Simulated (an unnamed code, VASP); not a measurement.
## ZnGeAu2O4 in VASP and in the unnamed code

```
O Zn Au Ge
1.0
     7.11216    0.00000    0.00000
     0.00000    5.59858    0.00000
     0.02357    0.00000    5.48943
O Zn Au Ge
8 2 4 2
Direct
  0.26500 0.77300 0.33700
  0.76500 0.22700 0.83700
  0.73700 0.64700 0.42700
  0.23700 0.35300 0.92700
  0.53700 0.10900 0.39100
  0.03700 0.89100 0.89100
  0.92700 0.16700 0.33400
  0.42700 0.83300 0.83400
  0.01400 0.18900 0.00400
  0.51400 0.81100 0.50400
  0.75000 0.69800 0.00000
  0.25000 0.30200 0.50000
  0.50100 0.19900 0.01200
  0.00100 0.80100 0.51200
  0.26100 0.68400 0.00100
  0.76100 0.31600 0.50100
```

The cell was built by a generator and needn't be a form met in nature.

Alike in both runs: task single point; functional PBE; k mesh 4 × 5 × 5; no spin polarisation.

```csv
,VASP,unnamed code
version,VASP 6.6.1,unnamed code
potentials or method,"VASP PAW PBE potentials, release 64 (O, Zn, Au, Ge_d)",PAW plane waves
plane-wave cutoff (eV),520,420
occupations,"fermi-dirac, width 0.1 eV",fermi-dirac
valence electrons in the cell,144,176
```

The unnamed code gave:

| Property | Result |
| --- | --- |
| pressure (GPa) | 8.5 |
| largest component of the traceless stress (GPa) | 3.07 |
| rms of the force components (eV/Å) | 1.451 |

Question: Estimate VASP's values.

Answer: Pressure (GPa): 8.8; largest component of the traceless stress (GPa): 3.10; rms of the force components (eV/Å): 1.464.

The two sets of potentials don't hold the same shells in valence.

Caveats: forces of over 1 eV/Å show positions far from the minimum, so gaps and moduli don't describe the material at rest. The runs have no spin-orbit coupling, so splittings on Au are missing.
